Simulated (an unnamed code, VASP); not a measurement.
## Mo (Mo wire along [100], 2 atoms a period): VASP beside the unnamed code

Aim: how closely do two programs agree when they are given the same cell, functional and k mesh? Of the first pair: The structure shown is the start of the unnamed-code relaxation below; VASP solves that cell, so the two are compared at the walk's first step.

Main program and level: unnamed code; plane waves, with VASP 6.6.1 beside it; PBE.

## Step 1: Set-up

The cell holds 2 atoms: 2 Mo. Its edges and angles: a = 8.380 Å, b = 8.380 Å, c = 3.160 Å, α = 90.0°, β = 90.0°, γ = 90.0°. Vacuum lies along a and b. The structure's axis is c.

## Step 2: unnamed code: relaxation, PBE

The unnamed code runs on its default PAW (the set named soft_2) files.

The two programs are compared at the cell with which this relaxation starts, whose forces are those of its first step.

Contents of input.yaml:

```yaml
crystal:
  lattice:
    - [8.38, 0.0, 0.0]
    - [0.0, 8.38, 0.0]
    - [0.0, 0.0, 3.16]
  atoms:
    - { symbol: Mo, position: [0.405727924, 0.405727924, 0.0] }
    - { symbol: Mo, position: [0.594272076, 0.594272076, 0.5] }
kpoints:
  mp_grid: { grid: [1, 1, 26] }
scf:
  occupations: { method: fermi_dirac, width: 0.05 }
hamiltonian:
  xc: pbe
relax:
  cell: { fix: [a, b, alpha, beta, gamma] }
  max_steps: 60
```

Command:

```bash
dft run input.yaml --threads 4 --pin off --max-ram 16384MiB --backend cpu --events-out ev --progress --plain --runs-dir out
```

Numbers of over 12 decimals in the logs are rounded to 6 here.

The log of the run:

```text
Engine: dft, aarch64-unknown-linux-gnu
Pseudopotentials: kind: paw
Pseudopotential: Mo, paw, valence charge 14, recommended cutoff 420 eV (normal), Mo.paw
Functional definition: PBE
  parameter kappa = 0.804
  parameter beta = 0.066725
  exchange = pbe_x(kappa = kappa, mu = beta*pi^2/3)
  correlation = pbe_c(beta = beta)
Crystal: 2 atoms, lattice volume = 221.909 Å³
Basis set: ecut = 420 eV, 4335 PW (Γ), exchange–correlation on 120×120×48 points (8 copies of the dense FFT grid, shifted against one another)
Bands: 18, of which v1, the nominal top of the filled ones, is band 14 counted from 1 (13 counted from 0)
Symmetry: 8 space group operations
Space group: Cmcm (ITA 63), of the structure as read, at distance tolerance 6.1e-5 Å
k-points: 14 of 26
Non-local potential: Mo, projectors of the file, l = 0: 3, l = 1: 2, l = 2: 2, l = 3: 1
PAW form: soft (Blöchl's): semilocal exchange-correlation on the pseudo side does not see the compensation charge
PAW one-centre angular grid: Mo, 590 points (default); XC on 64 Gauss nodes
Initial density: superposition of atomic densities (neutral atoms: chi_scale 0, normalization atom), corrected by the library's trained network
Initial wavefunctions: pseudopotential atomic-orbital guess
Functional: x = pbe(κ = 0.804, μ = 0.219515), c = pbe(β = 0.066725)
SCF iter   1: F=—  HF=-9902.890468 eV  |F-HF|=—  |Δ(HF+E_count)|=         —  Δρ=6.49e-3  dr2=3.77e-2  ethr=1.77e-3  ⟨swp⟩=5.2  Hψ=1128  notcnv=0
preconditioner: auto → LDOS  [metal: Δε(μ)=0.019 eV  Ē_g=1.766 eV  σ=0.050 eV  W_gap=0.10  n_scr=20 (ndim 8)  ℏωp=8.6 eV  f_vac=0.594  D(μ)=11.63/eV (n_scr^D=106)  β→1.0]
SCF iter   2: F=—  HF=-9902.896240 eV  |F-HF|=—  |Δ(HF+E_count)|=   5.77e-3  Δρ=3.35e-3  dr2=2.08e-2  ethr=1.34e-4  ⟨swp⟩=2.3  Hψ=535  notcnv=0
SCF iter   3: F=—  HF=-9902.895686 eV  |F-HF|=—  |Δ(HF+E_count)|=   5.54e-4  Δρ=2.37e-3  dr2=9.46e-3  ethr=7.42e-5  ⟨swp⟩=2.4  Hψ=438  notcnv=0
SCF iter   4: F=—  HF=-9902.894505 eV  |F-HF|=—  |Δ(HF+E_count)|=   1.18e-3  Δρ=9.45e-4  dr2=1.50e-3  ethr=3.38e-5  ⟨swp⟩=1.0  Hψ=252  notcnv=0
SCF iter   5: F=—  HF=-9902.894401 eV  |F-HF|=—  |Δ(HF+E_count)|=   1.04e-4  Δρ=2.84e-4  dr2=1.30e-4  ethr=5.36e-6  ⟨swp⟩=2.6  Hψ=366  notcnv=0
SCF iter   6: F=—  HF=-9902.894483 eV  |F-HF|=—  |Δ(HF+E_count)|=   8.25e-5  Δρ=5.48e-5  dr2=3.36e-6  ethr=4.63e-7  ⟨swp⟩=2.1  Hψ=359  notcnv=0
SCF iter   7: F=—  HF=-9902.894478 eV  |F-HF|=—  |Δ(HF+E_count)|=   5.01e-6  Δρ=2.02e-5  dr2=6.15e-7  ethr=1.20e-8  ⟨swp⟩=2.9  Hψ=550  notcnv=0
SCF iter   8: F=—  HF=-9902.894481 eV  |F-HF|=—  |Δ(HF+E_count)|=   2.22e-6  Δρ=7.86e-6  dr2=1.38e-7  ethr=2.20e-9  ⟨swp⟩=2.0  Hψ=357  notcnv=0
SCF iter   9: F=-9902.894481 eV  HF=-9902.894481 eV  |F-HF|=7.33e-8  |Δ(HF+E_count)|=   8.56e-8  Δρ=4.16e-6  dr2=2.58e-8  ethr=3.57e-10  ⟨swp⟩=4.6  Hψ=833  notcnv=0
SCF 1 converged in 9 iterations: F = -9902.894481 eV  dr2 = 2.58e-8
  greatest PAW one-centre occupation: 0.998 electrons in one spin orbital (limit 2), on the Mo atom at site 1 (counted from 0), in its partial waves of l = 0
relax step   1: F+E_penalty+E_count = -9902.89448081 eV  Δ(F+E_penalty+E_count) = +0.000e0 eV  max|allowed force component| = 3.821e0 eV/Å  Δτ_max = 0.0000 Å  P = -5.764 GPa  Ω = 221.909 Å³  fix = [a, b, alpha, beta, gamma]  reactions: a -4.664, b -4.664 GPa; gamma +4.340 GPa/rad  (9 SCF iters, dr2 threshold 1.00e-7 eV, accepted)
[...]
relax step   4: F+E_penalty+E_count = -9906.01736390 eV  Δ(F+E_penalty+E_count) = -2.403e-1 eV  max|allowed force component| = 8.581e-1 eV/Å  Δτ_max = 0.0868 Å  P = -0.991 GPa  Ω = 218.470 Å³  energy of the carried Pulay correction = +1.035e-4 eV  fix = [a, b, alpha, beta, gamma]  reactions: a -0.969, b -0.969 GPa; gamma +0.721 GPa/rad  (7 SCF iters, dr2 threshold 2.00e-7 eV, accepted)
[...]
relax step   5: F+E_penalty+E_count = -9906.04448233 eV  Δ(F+E_penalty+E_count) = -2.712e-2 eV  max|allowed force component| = 7.354e-2 eV/Å  Δτ_max = 0.0191 Å  P = -0.313 GPa  Ω = 218.123 Å³  energy of the carried Pulay correction = +1.140e-4 eV  fix = [a, b, alpha, beta, gamma]  reactions: a -0.299, b -0.299 GPa; gamma +0.057 GPa/rad  (6 SCF iters, dr2 threshold 2.00e-7 eV, accepted)
[...]
relax step   6: F+E_penalty+E_count = -9906.04539459 eV  Δ(F+E_penalty+E_count) = -9.123e-4 eV  max|allowed force component| = 3.245e-2 eV/Å  Δτ_max = 0.0001 Å  P = -0.214 GPa  Ω = 217.482 Å³  energy of the carried Pulay correction = +1.335e-4 eV  fix = [a, b, alpha, beta, gamma]  reactions: a -0.264, b -0.264 GPa; gamma +0.023 GPa/rad  (4 SCF iters, dr2 threshold 2.00e-7 eV, accepted)
[...]
relax step   7: F+E_penalty+E_count = -9906.04551795 eV  Δ(F+E_penalty+E_count) = -1.234e-4 eV  max|allowed force component| = 2.645e-4 eV/Å  Δτ_max = 0.0003 Å  P = -0.159 GPa  Ω = 217.206 Å³  energy of the carried Pulay correction = +1.419e-4 eV  fix = [a, b, alpha, beta, gamma]  reactions: a -0.237, b -0.237 GPa; gamma -0.004 GPa/rad  (4 SCF iters, dr2 threshold 6.58e-8 eV, accepted)
[...]
relax step   8: F+E_penalty+E_count = -9906.04533816 eV  Δ(F+E_penalty+E_count) = +1.798e-4 eV  max|allowed force component| = 4.192e-4 eV/Å  Δτ_max = 0.0000 Å  P = -0.158 GPa  Ω = 217.206 Å³  fix = [a, b, alpha, beta, gamma]  reactions: a -0.235, b -0.235 GPa; gamma -0.004 GPa/rad  stress off target by 2.41e-3 GPa on what of the cell is left free  SCF on the basis re-selected at this cell (its energy is not comparable with the rows above)  (6 SCF iters)
basis re-selected at this cell: Δ(F+E_penalty+E_count) = +1.798e-4 eV, ΔP = +0.002 GPa vs the last step (what re-selecting the basis moved, of the pressure what is left beyond the Pulay correction that the steps carried, after the strain that the cell walked since its last selection, with what the two solves' SCF thresholds leave and, on support functions, any second-order correction that the steps lacked; it is no m [...]
SCF converged after 6 iterations
Free energy (F): -9906.045338 eV
Harris-Foulkes:  -9906.045338 eV  (|F-HF|=1.82e-12)
Internal energy: -9906.037346 eV  (E = F + TS)
E sigma→0 (E₀):  -9906.041342 eV
Entropy (-TS):   -0.007992 eV (-3.996 meV/atom)
Fermi energy:    0.276856 eV
--- Per-component energies (eV) ---
  E_band       = -682.951103
  E_kinetic    = 884.128251
  E_local      = -7246.157283  (includes V_loc(G=0)·N_el)
  E_nonlocal   = 295.920019
  E_hartree    = 3063.375207
  E_xc         = -361.581215
  E_vxc        = -450.492097  (∫ρ·V_xc dr)
  E_paw        = -6406.183518  (= ΣΔE_a)
  E_vpaw       = -293.100470  (= ΣTr[D̂ρ^β])
  E_aug_tail   = 0.000085  (compensation charges beyond the density's cutoff)
  E_ewald      = -135.538892
  E_smearing   = -0.007992  (= −TS)
  E_closure    = 0.000000  (closes the sum)
  Σ components = -9906.045338   (vs F -9906.045338, Δ=0.00e0)
--- Forces (eV/Å), atoms counted from 1 ---
  atom   1  Mo    -0.00041923    -0.00041923    -0.00000000
  atom   2  Mo     0.00041923     0.00041923     0.00000000
  max |Σ_I F_I| component: 5.42e-20 eV/Å
--- Stress (GPa, compression-positive) ---
       -0.235064       0.004405      -0.000000
        0.004405      -0.235064      -0.000000
       -0.000000      -0.000000      -0.002414
  P = ⅓ Tr σ = -0.1575 GPa (-1.575 kbar)
--- Relaxed structure (7 steps of the walk, 7 accepted, 1 SCFs on fresh bases) ---
  F+E_penalty+E_count = -9906.04533816 eV   max|allowed force component| = 4.192e-4 eV/Å   (the final SCF, on the basis selected at the relaxed cell)
  cell:  # Å, volume = 217.2057 Å³
    - [8.38, 0, 0]
    - [0, 8.38, 0]
    - [0, 0, 3.093023]
  atoms:
    - { symbol: Mo, position: [0.432941, 0.432941, 0] }
    - { symbol: Mo, position: [0.567059, 0.567059, 0.5] }
```

The job ended after 7.7 s (4 threads of Arm Neoverse V1, shared host; peak memory 0.47 GiB).

## Step 3: VASP: single point, PBE, start cell, pair 1

The same cell, functional, mesh and smearing now go to VASP, with its own data sets.

Lines of VASP's logs that name or quote its potential files are left out.

Contents of INCAR:

```
SYSTEM = Mo
PREC = Accurate
ENCUT = 400
EDIFF = 1E-06
NELM = 120
ISMEAR = -1
SIGMA = 0.05
LREAL = .FALSE.
ALGO = Normal
GGA = PE
NBANDS = 20
LASPH = .TRUE.
LORBIT = 11
LWAVE = .FALSE.
LCHARG = .FALSE.
ISIF = 2
GGA_COMPAT = .FALSE.
EFERMI = MIDGAP
```

Contents of POSCAR:

```
Mo
1.0
    8.3800000000      0.0000000000      0.0000000000
    0.0000000000      8.3800000000      0.0000000000
    0.0000000000      0.0000000000      3.1600000000
Mo
2
Direct
    0.4057279236      0.4057279236      0.0000000000
    0.5942720764      0.5942720764      0.5000000000
```

Contents of KPOINTS:

```
Automatic mesh
0
Gamma
1 1 26
0 0 0
```

The projector-augmented-wave data sets are Mo_sv (PBE family, release 64).

Command:

```bash
mpirun -np 1 vasp_std
```

The log of the run:

```text
[banner, memory and clock lines left out]
running    1 mpi-ranks, on    1 nodes
 distrk:  each k-point on    1 cores,    1 groups
 distr:  one band on    1 cores,    1 groups

 POSCAR found type information on POSCAR Mo
 POSCAR found :  1 types and       2 ions
 LDA part: xc-table for (Slater+PW92), standard interpolation
 POSCAR, INCAR and KPOINTS ok, starting setup
 FFT: planning ... GRIDC
 FFT: planning ... GRID_SOFT
 FFT: planning ... GRID
 WAVECAR not read
 entering main loop
       N       E                     dE             d eps       ncg     rms          rms(c)
DAV:   1     0.147728411392E+03    0.14773E+03   -0.14682E+04   800   0.887E+02
DAV:   2    -0.642883366415E+01   -0.15416E+03   -0.15082E+03   764   0.243E+02
DAV:   3    -0.142739796271E+02   -0.78451E+01   -0.72133E+01   700   0.421E+01
DAV:   4    -0.146058925813E+02   -0.33191E+00   -0.31629E+00   752   0.622E+00
DAV:   5    -0.146116391877E+02   -0.57466E-02   -0.56929E-02   732   0.748E-01    0.698E+00
DAV:   6    -0.129256357289E+02    0.16860E+01   -0.40951E+00   588   0.132E+01    0.226E+00
DAV:   7    -0.127656608511E+02    0.15997E+00   -0.73802E-01   696   0.450E+00    0.107E+00
DAV:   8    -0.127633445885E+02    0.23163E-02   -0.31579E-02   592   0.191E+00    0.372E-01
DAV:   9    -0.127617233459E+02    0.16212E-02   -0.78319E-03   676   0.462E-01    0.177E-01
DAV:  10    -0.127627500105E+02   -0.10267E-02   -0.13657E-03   644   0.233E-01    0.707E-02
DAV:  11    -0.127634723113E+02   -0.72230E-03   -0.34005E-04   652   0.109E-01    0.353E-02
DAV:  12    -0.127641442871E+02   -0.67198E-03   -0.19052E-04   632   0.734E-02    0.223E-02
DAV:  13    -0.127646283408E+02   -0.48405E-03   -0.19070E-04   600   0.753E-02    0.887E-03
DAV:  14    -0.127646962385E+02   -0.67898E-04   -0.30885E-05   508   0.222E-02    0.345E-03
DAV:  15    -0.127646963114E+02   -0.72966E-07   -0.44115E-06   476   0.920E-03
   1 F= -.12764696E+02 E0= -.12716917E+02  d E =-.955578E-01
```

Parts of OUTCAR (step 3):

```text
ion  position               nearest neighbor table
   1  0.406  0.406  0.000-   2 2.74   2 2.74
   2  0.594  0.594  0.500-   1 2.74   1 2.74

  LATTYP: Found a simple tetragonal cell.
 ALAT       =     8.3800000000
 C/A-ratio  =     0.3770883055

 Subroutine GETGRP returns: Found  8 space group operations
 (whereof  4 operations were pure point group operations)

The static configuration has the point symmetry C_2v.
 The point group associated with its full space group is D_2h.

 Found     14 irreducible k-points:

   k-points           NKPTS =     14   k-points in BZ     NKDIM =     14   number of bands    NBANDS=     20

   dimension x,y,z NGX =    56 NGY =   56 NGZ =   24
   dimension x,y,z NGXF=   112 NGYF=  112 NGZF=   48

   ENCUT  =  400.0 eV  29.40 Ry    5.42 a.u.  13.67 13.67  5.15*2*pi/ulx,y,z

   NELECT =      28.0000    total number of electrons

 k-points in reciprocal lattice and weights: Automatic mesh
   0.00000000  0.00000000  0.00000000       0.038
   0.00000000  0.00000000  0.03846154       0.077
   0.00000000  0.00000000  0.07692308       0.077
   0.00000000  0.00000000  0.11538462       0.077
   0.00000000  0.00000000  0.15384615       0.077
   0.00000000  0.00000000  0.19230769       0.077
   0.00000000  0.00000000  0.23076923       0.077
   0.00000000  0.00000000  0.26923077       0.077
   0.00000000  0.00000000  0.30769231       0.077
[...]
0.00000000  0.00000000  0.46153846       0.077
   0.00000000  0.00000000  0.50000000       0.038

 average (electrostatic) potential at core
       1 -83.2675       2 -83.2675

 E-fermi :  -1.3115

 k-point     1 :       0.0000    0.0000    0.0000
  band No.  band energies     occupation
    ...
     11      -2.8092      2.00000
     12      -2.4453      2.00000
     13      -2.0458      2.00000
     14      -1.3115      0.99929
     15      -1.2724      0.62718
     16      -1.2165      0.25984
     17      -1.1332      0.05500
     18      -0.8760      0.00033
     19      -0.1274      0.00000
     20       0.2936      0.00000

 k-point     2 :       0.0000    0.0000    0.0385
  band No.  band energies     occupation
    ...
     11      -2.8054      2.00000
     12      -2.4344      2.00000
     13      -2.1135      2.00000
     14      -1.3017      0.90161
     15      -1.2815      0.70881
     16      -1.2403      0.38803
     17      -1.0824      0.02023
     18      -0.8298      0.00013
     19      -0.2554      0.00000
     20       0.4329      0.00000

 k-point     3 :       0.0000    0.0000    0.0769
  band No.  band energies     occupation
    ...
     11      -2.7952      2.00000
     12      -2.4025      2.00000
     13      -2.2677      2.00000
     14      -1.4241      1.80966
     15      -1.2747      0.64782
     16      -1.2026      0.20352
     17      -0.9195      0.00079
     18      -0.7424      0.00002
     19      -0.4745      0.00000
     20       0.2562      0.00000

  Total       -6.6526667     -6.6526667    -11.1742579     -6.0225928      0.0000000      0.0000000
  in kB      -48.0320616    -48.0320616    -80.6778195    -43.4829463      0.0000000      0.0000000
  external PRESSURE =     -58.9139809 kB  Pullay stress =       0.0000000 kB

  energy-cutoff  :      400.00
  volume of cell :      221.91
      direct lattice vectors                 reciprocal lattice vectors
     8.380000000  0.000000000  0.000000000     0.119331742  0.000000000  0.000000000
     0.000000000  8.380000000  0.000000000     0.000000000  0.119331742  0.000000000
     0.000000000  0.000000000  3.160000000     0.000000000  0.000000000  0.316455696

 POSITION                                       TOTAL-FORCE (eV/Angst)
 -----------------------------------------------------------------------------------
      3.40000      3.40000      0.00000         3.824858      3.824858      0.000000
      4.98000      4.98000      1.58000        -3.824858     -3.824858      0.000000
 -----------------------------------------------------------------------------------
    total drift:                                0.000000     -0.000000     -0.000000

  FREE ENERGIE OF THE ION-ELECTRON SYSTEM (eV)
  ---------------------------------------------------
  free  energy   TOTEN  =       -12.7646963114 eV

  energy  without entropy=      -12.6691384938  energy(sigma->0) =      -12.71691740

 total charge
# of ion       s       p       d       tot
------------------------------------------
    1        2.316   6.003   3.808  12.127
    2        2.316   6.003   3.808  12.127
--------------------------------------------------
tot          4.632  12.006   7.616  24.254

[... 3 further parts left out ...]
```

## Step 4: Side by side

Known differences besides the potentials themselves: the cutoff is 420 eV in the unnamed code and 400 eV in VASP. Total energies have different zeros and are not compared.

Forces (eV/Å; atoms numbered as in POSCAR):

```csv
atom,"unnamed code x, y, z","VASP x, y, z"
Mo1,"3.821, 3.821, 0.000","3.825, 3.825, 0.000"
Mo2,"-3.821, -3.821, 0.000","-3.825, -3.825, 0.000"
```

The forces differ by 3.1 meV/Å r.m.s., which is 0.1 % of the r.m.s. force of 3.123 eV/Å (both taken over all components).

## Step 5: unnamed code: relaxation, PBE

This run makes the geometry at which the two programs are then compared. The cell compared in this pair holds 217.21 Å³, against 221.91 Å³ for the pair before.

The structure compared here is the end of the unnamed-code relaxation.

This is the run of step 2 again, met here at its other cell.

## Step 6: VASP: single point, PBE, cell relaxed in part, pair 2

The same cell, functional, mesh and smearing now go to VASP, with its own data sets.

INCAR: that of step 3 with these lines changed.

```diff
@@ -2,3 +2,3 @@
 PREC = Accurate
-ENCUT = 400
+ENCUT = 500
 EDIFF = 1E-06
```

Contents of POSCAR:

```
Mo
1.0
    8.3800000000      0.0000000000      0.0000000000
    0.0000000000      8.3800000000      0.0000000000
    0.0000000000      0.0000000000      3.0930234143
Mo
2
Direct
    0.4329412274      0.4329412274      0.0000000000
    0.5670587726      0.5670587726      0.5000000000
```

KPOINTS is that of step 3.

Command:

```bash
mpirun -np 1 vasp_std
```

The log of the run:

```text
[... set-up lines as in an earlier step ...]
 entering main loop
       N       E                     dE             d eps       ncg     rms          rms(c)
DAV:   1     0.182501218429E+03    0.18250E+03   -0.16171E+04   808   0.107E+03
DAV:   2    -0.813824461679E+01   -0.19064E+03   -0.18445E+03   736   0.280E+02
DAV:   3    -0.177749399204E+02   -0.96367E+01   -0.93022E+01   704   0.498E+01
DAV:   4    -0.180397586596E+02   -0.26482E+00   -0.26154E+00   724   0.665E+00
[...]
DAV:  14    -0.158599938457E+02   -0.12426E-03   -0.71523E-05   644   0.403E-02    0.721E-03
DAV:  15    -0.158599997153E+02   -0.58696E-05   -0.45806E-06   552   0.111E-02    0.260E-03
DAV:  17    -0.158600010665E+02   -0.25930E-06   -0.36503E-07   440   0.391E-03
   1 F= -.15860001E+02 E0= -.15856098E+02  d E =-.780584E-02
```

From OUTCAR (step 6):

```text
  Total       -0.0690384     -0.0690384      0.4539915      0.2658804      0.0000000      0.0000000
  in kB       -0.5092491     -0.5092491      3.3487834      1.9612173      0.0000000      0.0000000
  external PRESSURE =       0.7767617 kB  Pullay stress =       0.0000000 kB

 POSITION                                       TOTAL-FORCE (eV/Angst)
 -----------------------------------------------------------------------------------
      3.62805      3.62805      0.00000        -0.231673     -0.231673      0.000000
      4.75195      4.75195      1.54651         0.231673      0.231673      0.000000
 -----------------------------------------------------------------------------------
    total drift:                                0.000000      0.000000     -0.000000

  FREE ENERGIE OF THE ION-ELECTRON SYSTEM (eV)
  ---------------------------------------------------
  free  energy   TOTEN  =       -15.8600010665 eV

  energy  without entropy=      -15.8521952237  energy(sigma->0) =      -15.85609815

[... 1 part as in an earlier step ...]

[... 2 further parts left out ...]
[key lines of the parts left out:]
E-fermi :  -0.9414
```

## Step 7: Differences

What differs besides the data sets and the points named for the pairs above, as far as they apply: the cutoff is 420 eV in the unnamed code and 500 eV in VASP; the unnamed code's pressure holds a Pulay correction, VASP's none. Total energies have different zeros and are not compared.

Both answers:

```csv
quantity,unnamed code,VASP,difference
pressure (GPa),-0.16,0.08,-0.24
gap on the k mesh (eV),0.212,0.220,-0.008
```

Forces (eV/Å; atoms numbered as in POSCAR):

```csv
atom,"unnamed code x, y, z","VASP x, y, z"
Mo1,"0.000, 0.000, 0.000","-0.232, -0.232, 0.000"
Mo2,"0.000, 0.000, 0.000","0.232, 0.232, 0.000"
```

The forces differ by 189 meV/Å r.m.s., where the r.m.s. force is 0.000 eV/Å in the unnamed code and 0.189 eV/Å in VASP: the atoms lie near their places of rest in the unnamed code, so a percentage would say little (all taken over all components). A gap on the mesh is an upper bound, since the band edges may lie between its points.

## Step 8: Outcome

```
r.m.s. force difference (single point, PBE, start cell, pair 1)           : 0.098 % of the r.m.s. force
r.m.s. force difference (single point, PBE, cell relaxed in part, pair 2) : 189 meV/Å
```

In words: The r.m.s. force difference is 189 meV/Å (single point, PBE, cell relaxed in part, pair 2), beyond the 12 meV/Å picked in this series as the mark of a large difference. What causes the difference of the single point, PBE, cell relaxed in part, pair 2 pair stays open here. How closely two codes agree says nothing of how well the functional describes the real material.

[Lines on the potential files, build, host, timing and source positions are cut from VASP's logs without a mark.]

[Logs are printed without paths, hosts, clocks, repeated set-up lines and the standing remarks that a program may print on its own settings, such as how far it seeks lower states.]

[Hosts, paths, dates, database ids (printed as entryN), source tags and the programs' standing remarks are cut or masked in the printed files.]

[VASP runs that did not converge can be left out without a line of their own.]
